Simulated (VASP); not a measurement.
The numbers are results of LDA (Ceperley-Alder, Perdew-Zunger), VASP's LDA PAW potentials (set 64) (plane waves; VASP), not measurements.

VASP ran on this input.

POSCAR:
```
Mg2Si
4.4193830
  0.0000000000   0.7071068029   0.7071068029
  0.7071068029   0.0000000000   0.7071068029
  0.7071068029   0.7071068029   0.0000000000
Mg Si
2 1
Cartesian
  0.3535534014   0.3535534014   0.3535534014
  1.0606602043   1.0606602043   1.0606602043
  0.0000000000   0.0000000000   0.0000000000
```

**KPOINTS**
```
Automatic mesh
0
Gamma
8 8 8
0 0 0
```

**INCAR**
```
SYSTEM = Mg2Si
PREC = Accurate
ENCUT = 520
EDIFF = 1E-7
NELM = 100
ALGO = Normal
LREAL = .FALSE.
LASPH = .TRUE.
ISMEAR = -5
LWAVE = .FALSE.
LCHARG = .TRUE.
LORBIT = 11
NEDOS = 601
ISIF = 2
```

POTCAR, in this order: Mg Si (LDA.64 set). Program: vasp_std.

Output of the run:

### OSZICAR
```
       N       E                     dE             d eps       ncg     rms          rms(c)
DAV:   1     0.373117189936E+01    0.37312E+01   -0.28013E+03   464   0.719E+02
DAV:   2    -0.104058190517E+02   -0.14137E+02   -0.13827E+02   632   0.663E+01
DAV:   3    -0.107455724406E+02   -0.33975E+00   -0.33975E+00   560   0.115E+01
DAV:   4    -0.107477412534E+02   -0.21688E-02   -0.21688E-02   752   0.112E+00
DAV:   5    -0.107477486105E+02   -0.73571E-05   -0.73571E-05   600   0.449E-02    0.368E+00
DAV:   6    -0.102150241469E+02    0.53272E+00   -0.13303E+00   512   0.480E+00    0.202E+00
DAV:   7    -0.101343326391E+02    0.80692E-01   -0.39404E-01   592   0.276E+00    0.960E-01
DAV:   8    -0.101296403101E+02    0.46923E-02   -0.10362E-02   528   0.740E-01    0.195E-01
DAV:   9    -0.101295773398E+02    0.62970E-04   -0.28246E-04   632   0.993E-02    0.113E-01
DAV:  10    -0.101295853572E+02   -0.80174E-05   -0.56405E-05   624   0.402E-02    0.580E-02
DAV:  11    -0.101295843645E+02    0.99271E-06   -0.47484E-06   576   0.120E-02    0.135E-02
DAV:  12    -0.101295843368E+02    0.27701E-07   -0.56871E-07   576   0.393E-03
   1 F= -.10129584E+02 E0= -.10129584E+02  d E =0.000000E+00
```

File OUTCAR:
```
------------------------ aborting loop because EDIFF is reached ----------------------------------------
  FORCE on cell =-STRESS in cart. coord.  units (eV):
  Direction    XX          YY          ZZ          XY          YZ          ZX
  --------------------------------------------------------------------------------------
  Total        0.0015422      0.0015422      0.0015422      0.0000000      0.0000000     -0.0000000
  in kB        0.0404840      0.0404840      0.0404840      0.0000000      0.0000000     -0.0000000
  external PRESSURE =       0.0404840 kB  Pullay stress =       0.0000000 kB
  volume of cell :       61.03
      direct lattice vectors                 reciprocal lattice vectors
     0.000000000  3.124975784  3.124975784    -0.160001240  0.160001240  0.160001240
     3.124975784  0.000000000  3.124975784     0.160001240 -0.160001240  0.160001240
     3.124975784  3.124975784  0.000000000     0.160001240  0.160001240 -0.160001240
  FREE ENERGIE OF THE ION-ELECTRON SYSTEM (eV)
  ---------------------------------------------------
  free  energy   TOTEN  =       -10.1295843368 eV

  energy  without entropy=      -10.1295843368  energy(sigma->0) =      -10.12958434

 total charge

# of ion       s       p       d       tot
------------------------------------------
    1        0.192   0.157   0.027   0.375
    2        0.192   0.157   0.027   0.375
    3        0.763   0.982   0.000   1.745
--------------------------------------------------
tot          1.148   1.295   0.053   2.496
```
(Selected blocks of OUTCAR.)

The compound is Mg2Si in the antifluorite structure. It was relaxed first.
